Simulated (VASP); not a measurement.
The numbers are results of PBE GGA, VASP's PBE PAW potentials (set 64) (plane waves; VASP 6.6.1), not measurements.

A VASP calculation is set up with these files.

KPOINTS:
```
Regular mesh
0
gamma
 7 7 7
```

INCAR:
```
SYSTEM = SnTe
PREC = Accurate
ENCUT = 400
EDIFF = 1E-6
NELM = 100
ALGO = Normal
LREAL = .FALSE.
LASPH = .TRUE.
ISMEAR = 0
SIGMA = 0.05
GGA = PE
LMAXMIX = 4
LWAVE = .FALSE.
LCHARG = .FALSE.
IBRION = 2
ISIF = 3
NSW = 60
EDIFFG = -0.01
```

**POSCAR**
```
SnTe
1
    0.0000000000     3.1600000000     3.1600000000
    3.1600000000     0.0000000000     3.1600000000
    3.1600000000     3.1600000000     0.0000000000
Sn Te
1 1
Direct
  0.0000000000   0.0000000000   0.0000000000
  0.5000000000   0.5000000000   0.5000000000
```

POTCAR, in this order: Sn_d Te (PBE.64 set). Program: vasp_std.

Output of the run:

**OUTCAR**
```
 ion  position               nearest neighbor table
   1  0.000  0.000  0.000-   2 3.16   2 3.16   2 3.16   2 3.16   2 3.16   2 3.16
   2  0.500  0.500  0.500-   1 3.16   1 3.16   1 3.16   1 3.16   1 3.16   1 3.16
  LATTYP: Found a face centered cubic cell.
 ALAT       =     6.3200000000
 Subroutine PRICEL returns:
 Original cell was already a primitive cell.
 Subroutine GETGRP returns: Found 48 space group operations
The static configuration has the point symmetry O_h .
The dynamic configuration has the point symmetry O_h .
 Subroutine INISYM returns: Found 48 space group operations
 Subroutine IBZKPT returns following result:
 Found     20 irreducible k-points:

 Following reciprocal coordinates:
            Coordinates               Weight
  0.000000  0.000000  0.000000      1.000000
  0.142857  0.000000  0.000000      8.000000
  0.285714  0.000000  0.000000      8.000000
  0.428571  0.000000  0.000000      8.000000
  0.142857  0.142857  0.000000      6.000000
  0.285714  0.142857  0.000000     24.000000
  0.428571  0.142857  0.000000     24.000000
 -0.428571  0.142857  0.000000     24.000000
 -0.285714  0.142857  0.000000     24.000000
 -0.142857  0.142857  0.000000     12.000000
  0.285714  0.285714  0.000000      6.000000
  0.428571  0.285714  0.000000     24.000000
 -0.428571  0.285714  0.000000     24.000000
 -0.285714  0.285714  0.000000     12.000000
  0.428571  0.428571  0.000000      6.000000
 -0.428571  0.428571  0.000000     12.000000
  0.428571  0.285714  0.142857     24.000000
 -0.428571  0.285714  0.142857     48.000000
 -0.428571  0.428571  0.142857     24.000000
 -0.285714  0.428571  0.142857     24.000000
   k-points           NKPTS =     20   k-points in BZ     NKDIM =     20   number of bands    NBANDS=     14
   number of dos      NEDOS =    301   number of ions     NIONS =      2
   total plane-waves  NPLWV =  27000
   dimension x,y,z NGX =    30 NGY =   30 NGZ =   30
...
```

### OSZICAR
```
       N       E                     dE             d eps       ncg     rms          rms(c)
DAV:   1     0.114335220643E+03    0.11434E+03   -0.86500E+03   566   0.136E+03
DAV:   2     0.163927768519E+01   -0.11270E+03   -0.11126E+03   596   0.327E+02
DAV:   3    -0.736714435709E+01   -0.90064E+01   -0.88499E+01   728   0.915E+01
DAV:   4    -0.759585945278E+01   -0.22872E+00   -0.22866E+00   644   0.159E+01
DAV:   5    -0.760497142859E+01   -0.91120E-02   -0.91118E-02   778   0.291E+00    0.463E+00
DAV:   6    -0.755225841286E+01    0.52713E-01   -0.13539E-01   674   0.278E+00    0.294E+00
DAV:   7    -0.755377239123E+01   -0.15140E-02   -0.54330E-02   694   0.138E+00    0.796E-01
DAV:   8    -0.755393175223E+01   -0.15936E-03   -0.75783E-03   656   0.805E-01    0.180E-01
DAV:   9    -0.755406154672E+01   -0.12979E-03   -0.56670E-04   690   0.255E-01    0.305E-02
DAV:  10    -0.755406613414E+01   -0.45874E-05   -0.76147E-05   640   0.820E-02    0.198E-02
DAV:  11    -0.755407294376E+01   -0.68096E-05   -0.37258E-05   608   0.513E-02    0.249E-02
DAV:  12    -0.755407256681E+01    0.37695E-06   -0.26184E-06   656   0.117E-02
   1 F= -.75540726E+01 E0= -.75540726E+01  d E =-.755407E+01
       N       E                     dE             d eps       ncg     rms          rms(c)
DAV:   1    -0.795557978076E+01   -0.40151E+00   -0.93312E+00   680   0.523E+01    0.352E+00
DAV:   2    -0.764855060469E+01    0.30703E+00   -0.50609E-01   680   0.118E+01    0.153E+00
DAV:   3    -0.757015192828E+01    0.78399E-01   -0.24414E-01   702   0.748E+00    0.313E-01
DAV:   4    -0.756812848167E+01    0.20234E-02   -0.57401E-03   566   0.758E-01    0.300E-01
DAV:   5    -0.756688258078E+01    0.12459E-02   -0.10936E-03   774   0.265E-01    0.646E-02
DAV:   6    -0.756686111161E+01    0.21469E-04   -0.12492E-04   692   0.187E-01    0.207E-02
DAV:   7    -0.756686073728E+01    0.37433E-06   -0.53897E-06   590   0.253E-02
   2 F= -.75668607E+01 E0= -.75668607E+01  d E =-.127882E-01
       N       E                     dE             d eps       ncg     rms          rms(c)
DAV:   1    -0.758133428382E+01   -0.14473E-01   -0.30899E-01   680   0.883E+00    0.667E-01
DAV:   2    -0.757035109228E+01    0.10983E-01   -0.18762E-02   680   0.228E+00    0.285E-01
DAV:   3    -0.756769925555E+01    0.26518E-02   -0.81321E-03   686   0.138E+00    0.606E-02
DAV:   4    -0.756763611380E+01    0.63142E-04   -0.19582E-04   598   0.139E-01    0.548E-02
DAV:   5    -0.756760517179E+01    0.30942E-04   -0.35885E-05   806   0.468E-02    0.122E-02
DAV:   6    -0.756760488245E+01    0.28934E-06   -0.33906E-06   470   0.315E-02
   3 F= -.75676049E+01 E0= -.75676049E+01  d E =-.135323E-01
```

OUTCAR:
```
------------------------ aborting loop because EDIFF is reached ----------------------------------------
  FORCE on cell =-STRESS in cart. coord.  units (eV):
  Direction    XX          YY          ZZ          XY          YZ          ZX
  --------------------------------------------------------------------------------------
  Total       -0.0066735     -0.0066735     -0.0066735      0.0000000      0.0000000      0.0000000
  in kB       -0.1628093     -0.1628093     -0.1628093      0.0000000      0.0000000      0.0000000
  external PRESSURE =      -0.1628093 kB  Pullay stress =       0.0000000 kB
  volume of cell :       65.67
      direct lattice vectors                 reciprocal lattice vectors
     0.000000000  3.202226838  3.202226838    -0.156141343  0.156141343  0.156141343
     3.202226838 -0.000000000  3.202226838     0.156141343 -0.156141343  0.156141343
     3.202226838  3.202226838  0.000000000     0.156141343  0.156141343 -0.156141343
 POSITION                                       TOTAL-FORCE (eV/Angst)
 -----------------------------------------------------------------------------------
      0.00000     -0.00000      0.00000        -0.000000     -0.000000     -0.000000
      3.20223      3.20223      3.20223         0.000000      0.000000      0.000000
 -----------------------------------------------------------------------------------
    total drift:                               -0.000000      0.000000      0.000000
  FREE ENERGIE OF THE ION-ELECTRON SYSTEM (eV)
  ---------------------------------------------------
  free  energy   TOTEN  =        -7.5676048824 eV

  energy  without entropy=       -7.5676048824  energy(sigma->0) =       -7.56760488

 reached required accuracy - stopping structural energy minimisation
```
(Selected blocks of OUTCAR.)

### CONTCAR
```
SnTe
   1.00000000000000
     0.0000000000000000    3.2022268377388516    3.2022268377388516
     3.2022268377388516   -0.0000000000000000    3.2022268377388516
     3.2022268377388516    3.2022268377388516    0.0000000000000000
  Sn              Te
     1     1
Direct
     0.0000000000000000    0.0000000000000000    0.0000000000000000
     0.5000000000000000    0.5000000000000000    0.5000000000000000
```

### OUTCAR
```
 val. band max:        6.0779394873   @ k =   0.4286   0.0000   0.0000

 cond. band min:       6.7414443195   @ k =   0.4286   0.0000   0.0000


 Fermi energy:         6.3305671586

 k-point     1 :       0.0000    0.0000    0.0000
  band No.  band energies     occupation
      1     -15.5242      2.00000
      2     -15.5242      2.00000
      3     -15.5209      2.00000
      4     -15.5209      2.00000
      5     -15.5209      2.00000
      6      -6.0938      2.00000
      7       1.4984      2.00000
      8       4.3467      2.00000
      9       4.3467      2.00000
     10       4.3467      2.00000
     11       9.6074      0.00000
     12       9.6074      0.00000
     13       9.6074      0.00000
     14      11.1996      0.00000

 k-point     2 :       0.1429    0.0000    0.0000
  band No.  band energies     occupation
      1     -15.5249      2.00000
      2     -15.5249      2.00000
      3     -15.5207      2.00000
      4     -15.5200      2.00000
      5     -15.5200      2.00000
      6      -5.9354      2.00000
      7       0.7579      2.00000
      8       4.3774      2.00000
      9       4.3774      2.00000
     10       4.8422      2.00000
     11       8.8346      0.00000
     12       8.8346      0.00000
     13       8.8463      0.00000
     14      11.1555      0.00000

 k-point     3 :       0.2857    0.0000    0.0000
  band No.  band energies     occupation
      1     -15.5267      2.00000
      2     -15.5267      2.00000
      3     -15.5201      2.00000
      4     -15.5175      2.00000
      5     -15.5175      2.00000
      6      -5.5055      2.00000
      7      -0.5524      2.00000
      8       4.4864      2.00000
      9       4.4864      2.00000
     10       5.5259      2.00000
     11       7.6754      0.00000
     12       7.6754      0.00000
     13       7.6760      0.00000
     14      11.7943      0.00000

 k-point     4 :       0.4286    0.0000    0.0000
  band No.  band energies     occupation
...
```

Energy and stress use the plane-wave basis of the starting cell. Unless said otherwise, spin-orbit coupling is left out, though it shifts the bands of the heavy elements here.

The compound is SnTe in the rock salt structure, which distorts at low temperature. This run relaxes it. Symmetry was kept, so distortions that lower it aren't found. The band edges printed are the extremes on the 7×7×7 mesh, which misses the L point. SnTe's narrow gap lies at or near L, so the distance between these edges overstates the gap.
